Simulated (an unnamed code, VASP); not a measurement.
## TiC: VASP beside the unnamed code

Wanted: the spread between two codes on one cell, functional and k mesh. The cell is generated by rule, not measured, and may not be a known phase. The cell is taken from a series of runs on this material, whose earlier steps may have relaxed or scaled it; both programs get it as it stands.

Program: the unnamed code. Level of theory: plane waves, with VASP 6.6.1 beside it; zone-centre phonons at PBEsol. Results are calculated unless marked as measured.

The structure was built from a prototype and need not be the compound's stable phase.

### 1. Set-up

The structure is orthorhombic, space group Pmma (No. 51). The conventional cell has a = 5.349 Å, b = 2.871 Å, c = 2.697 Å, α = 90.00°, β = 90.00°, γ = 90.00°. Nearest to Ti lie 4 C at 2.10 Å. Nearest to C lie 4 Ti at 2.10 Å. Farther neighbours are not listed.

Structure file:

```
Ti C
1.0
     5.34923    0.00000    0.00000
     0.00000    2.87128    0.00000
     0.00000    0.00000    2.69715
Ti C
2 2
Cartesian
  4.0119 0.0000 2.0974
  1.3373 0.0000 0.5997
  2.6746 1.4356 1.3486
  0.0000 1.4356 1.3486
```

### 2. VASP: zone-centre phonons, PBEsol

Second derivatives magnify differences that forces hide, and they need a tight electronic threshold.

Lines of VASP's logs that name or quote its potential files are left out.

File INCAR:

```
SYSTEM = TiC
PREC = Accurate
ENCUT = 600
EDIFF = 1E-08
NELM = 120
ISMEAR = 1
SIGMA = 0.15
LREAL = .FALSE.
ALGO = Normal
GGA = PS
NBANDS = 22
LASPH = .TRUE.
LORBIT = 11
LWAVE = .FALSE.
LCHARG = .FALSE.
ISIF = 2
IBRION = 8
GGA_COMPAT = .FALSE.
KPAR = 2
```

File POSCAR:

```
TiC
1.0
    5.3492281548      0.0000000000      0.0000000000
    0.0000000000      2.8712783301      0.0000000000
    0.0000000000      0.0000000000      2.6971463119
Ti C
2 2
Direct
    0.7500000000      0.0000000000      0.7776447538
    0.2500000000      0.0000000000      0.2223552462
    0.5000000000      0.5000000000      0.5000000000
    0.0000000000      0.5000000000      0.5000000000
```

File KPOINTS:

```
Automatic mesh
0
Gamma
8 12 14
0 0 0
```

Potentials, in the order of the species: Ti_sv and C (PBE family, release 64).

Command:

```bash
> mpirun -np 2 vasp_std
```

Numbers of over 12 decimals in the logs are rounded to 6 here.

What it wrote:

```text
[banner, memory and clock lines left out]
running    2 mpi-ranks, on    1 nodes
 distrk:  each k-point on    1 cores,    2 groups
 distr:  one band on    1 cores,    1 groups

 POSCAR found type information on POSCAR TiC
 POSCAR found :  2 types and       4 ions
|                                                                             |
|               ----> ADVICE to this user running VASP <----                  |
|                                                                             |
|     You enforced a specific xc type in the INCAR file but a different       |
|     [... a line on the potential file left out ...]
|     I HOPE YOU KNOW WHAT YOU ARE DOING!                                     |
|                                                                             |

 LDA part: xc-table for (Slater+PW92), standard interpolation
 POSCAR, INCAR and KPOINTS ok, starting setup
 FFT: planning ... GRIDC
 FFT: planning ... GRID_SOFT
 FFT: planning ... GRID
 WAVECAR not read
 entering main loop
       N       E                     dE             d eps       ncg     rms          rms(c)
DAV:   1     0.373535311296E+03    0.37354E+03   -0.17805E+04 12344   0.196E+03
DAV:   2     0.537860863468E+01   -0.36816E+03   -0.35461E+03 12620   0.530E+02
DAV:   3    -0.434619526027E+02   -0.48841E+02   -0.46774E+02 22100   0.155E+02
DAV:   4    -0.460494927202E+02   -0.25875E+01   -0.25692E+01 16024   0.367E+01
DAV:   5    -0.461997965542E+02   -0.15030E+00   -0.15026E+00 18176   0.735E+00    0.256E+01
DAV:   6    -0.389080163739E+02    0.72918E+01   -0.87300E+01 16618   0.780E+01    0.122E+01
DAV:   7    -0.363656169800E+02    0.25424E+01   -0.18813E+01 16054   0.365E+01    0.709E+00
DAV:   8    -0.363216976159E+02    0.43919E-01   -0.80833E-01 15226   0.699E+00    0.261E+00
DAV:   9    -0.363293613856E+02   -0.76638E-02   -0.13535E-01 17246   0.308E+00    0.775E-01
DAV:  10    -0.363286755004E+02    0.68589E-03   -0.39990E-02 16130   0.214E+00    0.234E-01
DAV:  11    -0.363285669586E+02    0.10854E-03   -0.17817E-03 16750   0.470E-01    0.522E-02
DAV:  12    -0.363285131978E+02    0.53761E-04   -0.34792E-04 17604   0.174E-01    0.292E-02
DAV:  13    -0.363285173515E+02   -0.41537E-05   -0.23801E-05 17236   0.410E-02    0.158E-02
DAV:  14    -0.363285165182E+02    0.83329E-06   -0.37351E-06 17374   0.188E-02    0.218E-03
DAV:  15    -0.363285165739E+02   -0.55687E-07   -0.35996E-07 17050   0.481E-03    0.136E-03
DAV:  16    -0.363285165383E+02    0.35604E-07   -0.19087E-08 12330   0.145E-03    0.580E-04
DAV:  17    -0.363285165250E+02    0.13276E-07   -0.10902E-08  9422   0.831E-04    0.190E-04
DAV:  18    -0.363285165219E+02    0.31687E-08   -0.25520E-09  8626   0.529E-04
   1 F= -.36328517E+02 E0= -.36328791E+02  d E =0.824744E-03
 Linear response reoptimize wavefunctions to high precision
DAV:   1    -0.363285165204E+02    0.15070E-08   -0.99496E-10  9058   0.319E-04
DAV:   2    -0.363285165204E+02   -0.20009E-10   -0.36300E-10  8302   0.204E-04
 Linear response DOF=           6
 Linear response progress:
  Degree of freedom:   1/  6
       N       E                     dE             d eps       ncg     rms          rms(c)
RMM:   1    -0.806487368555E+00   -0.80649E+00    0.89899E+00 18033   0.127E+02
RMM:   2    -0.768692402020E+00    0.37795E-01   -0.29269E-01 31750   0.418E+00    0.281E-01
RMM:   3    -0.766117952016E+00    0.25745E-02   -0.30328E-02 38154   0.123E+00    0.122E-01
RMM:   4    -0.767446305795E+00   -0.13284E-02   -0.17084E-02 42231   0.564E-01    0.492E-02
RMM:   5    -0.768075300349E+00   -0.62899E-03   -0.19928E-03 42372   0.210E-01    0.228E-02
RMM:   6    -0.768586204672E+00   -0.51090E-03   -0.70944E-04 43256   0.106E-01    0.759E-03
RMM:   7    -0.768775418864E+00   -0.18921E-03   -0.17600E-04 43063   0.525E-02    0.547E-03
RMM:   8    -0.768885196419E+00   -0.10978E-03   -0.61261E-05 42309   0.289E-02    0.307E-03
RMM:   9    -0.768994024930E+00   -0.10883E-03   -0.22037E-05 42362   0.184E-02    0.144E-03
RMM:  10    -0.769000257601E+00   -0.62327E-05   -0.16697E-05 42961   0.104E-02    0.279E-04
RMM:  11    -0.768994885239E+00    0.53724E-05   -0.77832E-06 44932   0.604E-03    0.430E-04
RMM:  12    -0.769001519341E+00   -0.66341E-05   -0.11347E-05 44518   0.376E-03    0.221E-04
RMM:  13    -0.769007439558E+00   -0.59202E-05   -0.61023E-06 44113   0.253E-03    0.578E-05
RMM:  14    -0.769006750561E+00    0.68900E-06   -0.59820E-06 45456   0.176E-03    0.382E-05
RMM:  15    -0.769006650360E+00    0.10020E-06   -0.34143E-06 43588   0.129E-03    0.170E-05
RMM:  16    -0.769006580772E+00    0.69588E-07   -0.34534E-06 45685   0.100E-03    0.111E-05
RMM:  17    -0.769006473314E+00    0.10746E-06   -0.27062E-06 44153   0.804E-04    0.996E-06
RMM:  18    -0.769006789302E+00   -0.31599E-06   -0.25127E-06 42054   0.678E-04    0.679E-06
[...]
RMM:   5    -0.621148113591E+00   -0.88947E-03   -0.19501E-03 45927   0.204E-01    0.133E-02
RMM:   6    -0.621637879130E+00   -0.48977E-03   -0.75500E-04 45187   0.933E-02    0.607E-03
RMM:   7    -0.621828828791E+00   -0.19095E-03   -0.22544E-04 44409   0.482E-02    0.345E-03
RMM:   8    -0.621961694244E+00   -0.13287E-03   -0.86483E-05 43473   0.282E-02    0.836E-04
RMM:   9    -0.621935952287E+00    0.25742E-04   -0.36653E-05 47419   0.163E-02    0.821E-04
[...]
RMM:  17    -0.615152513293E+00   -0.42883E-06   -0.75295E-07 30471   0.511E-04    0.906E-06
RMM:  18    -0.615152592294E+00   -0.79001E-07   -0.57184E-07 31972   0.415E-04    0.821E-06
RMM:  19    -0.615152567402E+00    0.24892E-07   -0.68306E-07 31012   0.346E-04    0.104E-05
RMM:  20    -0.615152527665E+00    0.39737E-07   -0.21179E-07 31207   0.298E-04    0.129E-05
RMM:  21    -0.615152925431E+00   -0.39777E-06   -0.28499E-07 27414   0.273E-04    0.321E-06
RMM:  22    -0.615152932718E+00   -0.72869E-08   -0.14546E-07 31300   0.237E-04    0.350E-06
RMM:  23    -0.615152961157E+00   -0.28439E-07   -0.25852E-07 29796   0.214E-04    0.320E-06
RMM:  24    -0.615152972245E+00   -0.11088E-07   -0.16991E-07 31310   0.197E-04    0.371E-06
 first order change of Fermi-energy   0.35325E+00
 force on displaced ion       1 direction 3 :  -0.000   0.000  -8.972
 Linear response progress:
  Degree of freedom:   4/  6
       N       E                     dE             d eps       ncg     rms          rms(c)
RMM:   1    -0.136959997338E+00   -0.13696E+00   -0.16576E-02 39834   0.219E+00
RMM:   2    -0.128427552524E+00    0.85324E-02   -0.89981E-03 34147   0.710E-01    0.298E-01
RMM:   3    -0.129133838972E+00   -0.70629E-03   -0.38899E-03 35262   0.609E-01    0.317E-01
RMM:   4    -0.128451939922E+00    0.68190E-03   -0.23181E-03 32676   0.383E-01    0.118E-01
RMM:   5    -0.129189481706E+00   -0.73754E-03   -0.11810E-03 38078   0.189E-01    0.412E-02
RMM:   6    -0.129209921226E+00   -0.20440E-04   -0.25372E-04 39993   0.807E-02    0.314E-02
RMM:   7    -0.129239961597E+00   -0.30040E-04    0.66545E-06 38622   0.463E-02    0.986E-03
RMM:   8    -0.129224061520E+00    0.15900E-04    0.32643E-05 39259   0.269E-02    0.127E-03
RMM:   9    -0.129218487739E+00    0.55738E-05    0.22389E-05 44649   0.128E-02    0.155E-03
RMM:  10    -0.129219464664E+00   -0.97693E-06    0.74188E-06 43838   0.642E-03    0.144E-03
RMM:  11    -0.129220151050E+00   -0.68639E-06    0.59630E-06 44999   0.393E-03    0.104E-03
RMM:  12    -0.129224235359E+00   -0.40843E-05    0.43688E-06 41787   0.292E-03    0.115E-04
RMM:  13    -0.129224415670E+00   -0.18031E-06    0.44426E-07 45199   0.150E-03    0.165E-04
RMM:  14    -0.129224574792E+00   -0.15912E-06    0.17579E-07 43073   0.906E-04    0.588E-05
RMM:  15    -0.129224476255E+00    0.98538E-07    0.10813E-07 46366   0.552E-04    0.108E-04
RMM:  16    -0.129224603820E+00   -0.12757E-06    0.17663E-07 38549   0.414E-04    0.448E-06
RMM:  17    -0.129224623491E+00   -0.19671E-07   -0.13274E-07 46512   0.248E-04    0.314E-05
RMM:  18    -0.129224631182E+00   -0.76911E-08   -0.65646E-08 41590   0.172E-04    0.797E-06
 first order change of Fermi-energy  -0.33033E-03
 force on displaced ion       3 direction 1 : -12.534   0.000  -5.729
 Linear response progress:
  Degree of freedom:   5/  6
       N       E                     dE             d eps       ncg     rms          rms(c)
RMM:   1    -0.124869268967E+00   -0.12487E+00   -0.62142E-03 35890   0.224E+00
RMM:   2    -0.118967180141E+00    0.59021E-02   -0.99476E-03 33703   0.623E-01    0.172E-01
RMM:   3    -0.119751266791E+00   -0.78409E-03   -0.30980E-03 38978   0.267E-01    0.939E-02
RMM:   4    -0.120818697572E+00   -0.10674E-02   -0.96280E-04 37300   0.170E-01    0.201E-02
RMM:   5    -0.120773778936E+00    0.44919E-04   -0.36055E-04 41342   0.715E-02    0.906E-03
RMM:   6    -0.120858884997E+00   -0.85106E-04   -0.59333E-05 41405   0.301E-02    0.360E-03
RMM:   7    -0.120852406628E+00    0.64784E-05   -0.16951E-05 41912   0.145E-02    0.227E-03
RMM:   8    -0.120869070414E+00   -0.16664E-04   -0.75368E-06 39750   0.764E-03    0.110E-03
RMM:   9    -0.120876788556E+00   -0.77181E-05   -0.67248E-06 42451   0.430E-03    0.349E-04
RMM:  10    -0.120876960474E+00   -0.17192E-06   -0.94002E-06 42958   0.221E-03    0.947E-05
RMM:  11    -0.120877422934E+00   -0.46246E-06   -0.20492E-06 43660   0.118E-03    0.894E-05
RMM:  12    -0.120877492434E+00   -0.69500E-07   -0.29521E-06 45457   0.683E-04    0.925E-05
RMM:  13    -0.120877091788E+00    0.40065E-06   -0.92550E-07 40615   0.440E-04    0.212E-04
RMM:  14    -0.120877684321E+00   -0.59253E-06   -0.72807E-07 37641   0.373E-04    0.319E-05
RMM:  15    -0.120877830221E+00   -0.14590E-06   -0.41927E-07 42147   0.222E-04    0.373E-05
RMM:  16    -0.120877866830E+00   -0.36609E-07   -0.30284E-07 43384   0.141E-04    0.405E-05
RMM:  17    -0.120877817932E+00    0.48898E-07   -0.16923E-07 41106   0.103E-04    0.295E-05
RMM:  18    -0.120877834326E+00   -0.16394E-07   -0.92294E-08 43515   0.822E-05    0.287E-05
RMM:  19    -0.120877831084E+00    0.32424E-08   -0.68624E-08 43883   0.680E-05    0.257E-05
 first order change of Fermi-energy   0.99252E-04
 force on displaced ion       3 direction 2 :   0.000 -10.478   0.000
 Linear response progress:
  Degree of freedom:   6/  6
       N       E                     dE             d eps       ncg     rms          rms(c)
RMM:   1    -0.112475840811E+00   -0.11248E+00   -0.48108E-02 38166   0.162E+00
RMM:   2    -0.105426941287E+00    0.70489E-02   -0.57772E-03 33969   0.471E-01    0.188E-01
RMM:   3    -0.105911262929E+00   -0.48432E-03   -0.19668E-03 33330   0.297E-01    0.140E-01
RMM:   4    -0.105999456481E+00   -0.88194E-04   -0.79405E-04 32756   0.186E-01    0.753E-02
RMM:   5    -0.106509619930E+00   -0.51016E-03   -0.38269E-04 37224   0.107E-01    0.186E-02
RMM:   6    -0.106439352158E+00    0.70268E-04   -0.13957E-04 40403   0.502E-02    0.621E-03
RMM:   7    -0.106439530911E+00   -0.17875E-06   -0.23875E-05 42457   0.221E-02    0.440E-03
RMM:   8    -0.106443018554E+00   -0.34876E-05   -0.24996E-06 41689   0.113E-02    0.177E-03
RMM:   9    -0.106453088966E+00   -0.10070E-04   -0.77750E-07 41680   0.652E-03    0.803E-04
RMM:  10    -0.106453445983E+00   -0.35702E-06    0.12492E-06 44263   0.357E-03    0.413E-04
RMM:  11    -0.106454715444E+00   -0.12695E-05   -0.42332E-07 43132   0.210E-03    0.128E-04
RMM:  12    -0.106454595542E+00    0.11990E-06   -0.35936E-07 43762   0.122E-03    0.314E-04
RMM:  13    -0.106454610483E+00   -0.14940E-07   -0.26924E-07 41497   0.716E-04    0.225E-04
RMM:  14    -0.106454480088E+00    0.13039E-06   -0.10152E-07 41030   0.565E-04    0.311E-05
RMM:  15    -0.106454502816E+00   -0.22727E-07   -0.17745E-07 44738   0.318E-04    0.914E-05
RMM:  16    -0.106454501070E+00    0.17459E-08   -0.46408E-08 39827   0.220E-04    0.377E-05
 first order change of Fermi-energy  -0.37208E-03
 force on displaced ion       3 direction 3 :  -5.706   0.000  -5.527
 Linear response finished
```

Hardware: 2 MPI ranks of Intel Xeon Platinum 8259CL at 2.50GHz (Skylake/Cascade Lake), shared host.

(Part 1 of 2 ends here.)

[Lines on the potential files, build, host, timing and source positions are cut from VASP's logs without a mark.]

[Logs are printed without paths, hosts, clocks, repeated set-up lines and the standing remarks that a program may print on its own settings, such as how far it seeks lower states.]

[Hosts, paths, dates, database ids (printed as entryN), source tags and the programs' standing remarks are cut or masked in the printed files.]
